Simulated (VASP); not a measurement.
# K3SrSCl3 (P4/mmm) in VASP: notebook

Runs on K3SrSCl3. Level: PBEsol. Tasks: single point, relaxation of cell and atoms.

All numbers are computed with VASP 6.6.1; they aren't measurements. Logs are shortened: lines on timing, memory, paths and dates and some standing lists are left out, and cuts for length are marked.

## (1) The cell of the first run

The structure is tetragonal, space group P4/mmm (No. 123). Conventional cell: a = 4.312 Å, b = 4.312 Å, c = 12.422 Å, α = 90.00°, β = 90.00°, γ = 90.00°. Cl (site symmetry 4mm) has 1 Sr at 3.02 Å and 5 K at 3.05 to 3.19 Å within 4.0 Å. Within 4.0 Å of Cl (site symmetry 4/mmm) lie 6 K at 3.05 to 3.14 Å. Within 4.0 Å of K (site symmetry 4mm) lie 5 Cl at 3.05 to 3.14 Å and 1 S at 3.07 Å. Within 4.0 Å of K (site symmetry 4/mmm) lie 6 Cl at 3.05 to 3.19 Å. S (site symmetry 4/mmm) has 4 Sr at 3.05 Å and 2 K at 3.07 Å within 4.0 Å. Within 4.0 Å of Sr (site symmetry 4/mmm) lie 2 Cl at 3.02 Å and 4 S at 3.05 Å.

## (2) Single point, PBEsol

The input, INCAR:

```
SYSTEM = K3SrSCl3
PREC     = Accurate       ! precision mode
ENCUT    = 520            ! plane-wave cutoff, eV
EDIFF    = 1E-6           ! SCF threshold, eV
ISMEAR   = 0              ! smearing method
SIGMA    = 0.02           ! smearing width, eV
LREAL    = .False.        ! projectors in reciprocal space
LASPH    = .True.         ! aspherical terms in the spheres
NELM     = 100            ! most SCF steps
ALGO     = Normal         ! electronic algorithm
ISIF     = 2              ! what is computed and relaxed
LWAVE    = .False.        ! write WAVECAR
LCHARG   = .False.        ! write CHGCAR
GGA      = PS             ! functional
NBANDS   = 42             ! bands
```

The input, KPOINTS:

```
regular mesh
0
Gamma
  4 4 2
  0 0 0
```

The input, POSCAR:

```
K3SrSCl3
1.0
    3.0489340767      3.0489340767      0.0000000000
   -3.0489340767      3.0489340767      0.0000000000
    0.0000000000      0.0000000000     12.4219293626
Cl K S Sr
3 3 1 1
Direct
    0.5000000000      0.5000000000     -0.0068062485
    1.0000000000      0.0000000000      0.2500000000
    0.5000000000      0.5000000000      0.5068062485
    0.0000000000      0.0000000000     -0.0029218302
    0.5000000000      0.5000000000      0.2500000000
    0.0000000000      0.0000000000      0.5029218302
    1.0000000000      0.0000000000      0.7500000000
    0.5000000000      0.5000000000      0.7500000000
```

Potentials or basis: VASP PAW PBE potentials, release 64 (Cl, K_sv, S, Sr_sv).

Command:

```console
$ cat potpaw_PBE.64/Cl/POTCAR potpaw_PBE.64/K_sv/POTCAR potpaw_PBE.64/S/POTCAR potpaw_PBE.64/Sr_sv/POTCAR > POTCAR
$ mpirun -np 1 vasp_std > vasp.out
```

OUTCAR:

```text
SYSTEM = K3SrSCl3
   PREC = Accurate
   ENCUT = 520
   EDIFF = 1E-6
   ISMEAR = 0
   LREAL = .False.
   LASPH = .True.
   NELM = 100
   ISIF = 2
   GGA = PS

 ion  position               nearest neighbor table
   1  0.500  0.500  0.993-   8 3.02   4 3.05   4 3.05   4 3.05   4 3.05   5 3.19
   2  0.000  0.000  0.250-   5 3.05   5 3.05   5 3.05   5 3.05   6 3.14   4 3.14
   3  0.500  0.500  0.507-   8 3.02   6 3.05   6 3.05   6 3.05   6 3.05   5 3.19
   4  0.000  0.000  0.997-   1 3.05   1 3.05   1 3.05   1 3.05   7 3.07   2 3.14   8 4.33   8 4.33
                             8 4.33   8 4.33
   5  0.500  0.500  0.250-   2 3.05   2 3.05   2 3.05   2 3.05   3 3.19   1 3.19
   6  0.000  0.000  0.503-   3 3.05   3 3.05   3 3.05   3 3.05   7 3.07   2 3.14   8 4.33   8 4.33
                             8 4.33   8 4.33
   7  0.000  0.000  0.750-   8 3.05   8 3.05   8 3.05   8 3.05   4 3.07   6 3.07
   8  0.500  0.500  0.750-   1 3.02   3 3.02   7 3.05   7 3.05   7 3.05   7 3.05   6 4.33   6 4.33
                             4 4.33   6 4.33   4 4.33   4 4.33   6 4.33   4 4.33

  LATTYP: Found a simple tetragonal cell.
 ALAT       =     4.3118439221
 C/A-ratio  =     2.8808856691

  Lattice vectors:

 A1 = (   3.0489340767,   3.0489340767,   0.0000000000)
 A2 = (  -3.0489340767,   3.0489340767,   0.0000000000)
 A3 = (   0.0000000000,   0.0000000000,  12.4219293626)

Analysis of symmetry for initial positions (statically):
=====================================================================
 Subroutine PRICEL returns:
 Original cell was already a primitive cell.

 Routine SETGRP: Setting up the symmetry group for a
 simple tetragonal supercell.

 Subroutine GETGRP returns: Found 16 space group operations
 (whereof  8 operations were pure point group operations)
 out of a pool of 16 trial point group operations.

The static configuration has the point symmetry C_4v.
 The point group associated with its full space group is D_4h.

Analysis of symmetry for dynamics (positions and initial velocities):
=====================================================================
 Subroutine PRICEL returns:
 Original cell was already a primitive cell.

 Routine SETGRP: Setting up the symmetry group for a
 simple tetragonal supercell.

 Subroutine GETGRP returns: Found 16 space group operations
 (whereof  8 operations were pure point group operations)
 out of a pool of 16 trial point group operations.

The dynamic configuration has the point symmetry C_4v.
[... 103 lines left out ...]
   IBRION =     -1    ionic relax: 0-MD 1-quasi-New 2-CG
   NFREE  =      0    steps in history (QN), initial steepest desc. (CG)
   ISIF   =      2    stress and relaxation
   ISYM   =      2    0-nonsym 1-usesym 2-fastsym
   POTIM  = 0.5000    time-step for ionic-motion
   TEBEG  =    0.0;   TEEND  =   0.0 temperature during run
   PSTRESS=    0.0 pullay stress
   NELECT =      64.0000    total number of electrons
   NUPDOWN=      -1.0000    fix difference up-down
   EMIN   =  10.00;   EMAX   =-10.00  energy-range for DOS
   EFERMI =   0.00;   METHOD = LEGACY
   ISMEAR =     0;   SIGMA  =   0.02  broadening in eV -4-tet -1-fermi 0-gaus
   EFERMI_NEDOS =   21; number of points for ismear=-14 and -15
   IALGO  =     38    algorithm
   IMIX   =      4    mixing-type and parameters
     AMIX     =   0.40;   BMIX     =  1.00
     AMIX_MAG =   1.60;   BMIX_MAG =  1.00
  volume/ion in A,a.u.               =      28.87       194.81
  Fermi-wavevector in a.u.,A,eV,Ry     =   1.067324  2.016951 15.499504  1.139181
  Thomas-Fermi vector in A             =   2.202937
   LORBIT       =      0    0 simple, 1 ext, 2 COOP (PROOUT), +10 PAW based schemes
   GGA     = PS    functional components
   LHFCALC =     F    Hartree Fock is set to
   AEXX    =    0.0000 exact exchange contribution
   IVDW    =     0    specifies the selected vdW correction
   LEPSILON=     F    determine dielectric tensor
   LRPA    =     F    only Hartree local field effects (RPA)
 non-spin polarized calculation
 Gauss-broadening in eV      SIGMA  =   0.02
  energy-cutoff  :      520.00
  volume of cell :      230.95
 maximum number of plane-waves:      6272
   NGX = 17   NGY = 17   NGZ = 47

 number of electron      64.0000007 magnetization

 Free energy of the ion-electron system (eV)
  ---------------------------------------------------
  ext. energy  EPLUGINS =         0.00000000
  ---------------------------------------------------
  free energy    TOTEN  =       -31.28309424 eV

  energy without entropy =      -31.28309424  energy(sigma->0) =      -31.28309424

 E-fermi :   1.0769     XC(G=0):  -8.2721

 val. band max:        0.8871540090   @ k =   0.0000   0.0000   0.0000
 cond. band min:       3.8649173051   @ k =   0.0000   0.0000   0.0000
 fundamental gap:      2.9777632961
 Fermi energy:         1.0768808594

 k-point     1 :       0.0000    0.0000    0.0000
  band No.  band energies     occupation
      1     -32.9092      2.00000
      2     -28.4681      2.00000
      3     -28.0037      2.00000
      4     -28.0037      2.00000
      5     -15.1730      2.00000
      6     -14.8704      2.00000
[... 529 lines left out ...]
     41       7.6809      0.00000
     42       7.6896      0.00000

------------------------ aborting loop because EDIFF is reached ----------------------------------------

  FORCE on cell =-STRESS in cart. coord.  units (eV):
  Direction    XX          YY          ZZ          XY          YZ          ZX
  --------------------------------------------------------------------------------------
  -------------------------------------------------------------------------------------
  Total        0.1495199      0.1495199      0.1342723      0.0000000      0.0000000      0.0000000
  in kB        1.0372761      1.0372761      0.9314979      0.0000000      0.0000000      0.0000000
  external PRESSURE =       1.0020167 kB  Pullay stress =       0.0000000 kB

 VOLUME and BASIS-vectors are now :
 -----------------------------------------------------------------------------
  energy-cutoff  :      520.00
  volume of cell :      230.95
      direct lattice vectors                 reciprocal lattice vectors
     3.048934077  3.048934077  0.000000000     0.163991739  0.163991739  0.000000000
    -3.048934077  3.048934077  0.000000000    -0.163991739  0.163991739  0.000000000
     0.000000000  0.000000000 12.421929363     0.000000000  0.000000000  0.080502792

 POSITION                                       TOTAL-FORCE (eV/Angst)
 -----------------------------------------------------------------------------------
      0.00000      3.04893     12.33738         0.000000      0.000000      0.006913
      0.00000      0.00000      3.10548         0.000000      0.000000     -0.000000
      0.00000      3.04893      6.29551        -0.000000     -0.000000     -0.006913
      0.00000      0.00000     12.38563         0.000000      0.000000      0.002254
      0.00000      3.04893      3.10548         0.000000      0.000000      0.000000
      0.00000      0.00000      6.24726         0.000000      0.000000     -0.002254
      0.00000      0.00000      9.31645         0.000000      0.000000     -0.000000
      0.00000      3.04893      9.31645        -0.000000     -0.000000     -0.000000
 -----------------------------------------------------------------------------------
    total drift:                                0.000000     -0.000000     -0.000000

  FREE ENERGIE OF THE ION-ELECTRON SYSTEM (eV)
  ---------------------------------------------------
  free  energy   TOTEN  =       -31.2830942411 eV

  energy  without entropy=      -31.2830942411  energy(sigma->0) =      -31.28309424
```

stdout:

```text
POSCAR found type information on POSCAR ClK S Sr
 POSCAR found :  4 types and       8 ions
 scaLAPACK will be used
 -----------------------------------------------------------------------------
|                                                                             |
|                                                                             |
|     You enforced a specific xc type in the INCAR file but a different       |
|     I HOPE YOU KNOW WHAT YOU ARE DOING!                                     |
|                                                                             |
 -----------------------------------------------------------------------------

 LDA part: xc-table for (Slater+PW92), standard interpolation
 POSCAR, INCAR and KPOINTS ok, starting setup
 FFT: planning ... GRIDC
 FFT: planning ... GRID_SOFT
 FFT: planning ... GRID
 WAVECAR not read
 entering main loop
```

It took 87 s on 1 thread of Intel Xeon Platinum 8488C (Sapphire Rapids), shared host; peak memory 0.37 GiB.

What came out:

```
Free energy            : -31.2831 eV
Pressure               : 0.1 GPa
Largest force          : 0.007 eV/Å
Band gap on the k mesh : 2.98 eV
```

Forces in eV/Å, atoms in the order of the input:
```
Cl   0.000  0.000  0.007
Cl   0.000  0.000  0.000
Cl   0.000  0.000 -0.007
K    0.000  0.000  0.002
K    0.000  0.000  0.000
K    0.000  0.000 -0.002
S    0.000  0.000  0.000
Sr   0.000  0.000  0.000
```

Levels at points of the mesh, in eV from the valence-band top:
```tsv
k point	band 30	band 31	band 32	band 33	band 34	band 35
(0.00, 0.00, 0.00)	-0.56	0.00	0.00	2.98	3.03	4.33
(0.50, 0.00, 0.00)	-1.72	-0.75	-0.58	5.20	5.22	5.23
(0.50, 0.50, 0.00)	-0.76	-0.76	-0.27	3.40	3.40	5.09
(0.00, 0.00, 0.50)	-0.62	0.00	0.00	3.03	3.49	3.63
(0.50, 0.00, 0.50)	-1.71	-0.75	-0.59	5.04	5.17	5.20
(0.50, 0.50, 0.50)	-0.77	-0.77	-0.29	3.59	3.59	4.45
```

Caveat: the PAW data sets were made with another functional, which shifts forces and pressure a little. A k mesh can miss the band edges.

(Part 1 of 2 ends here.)
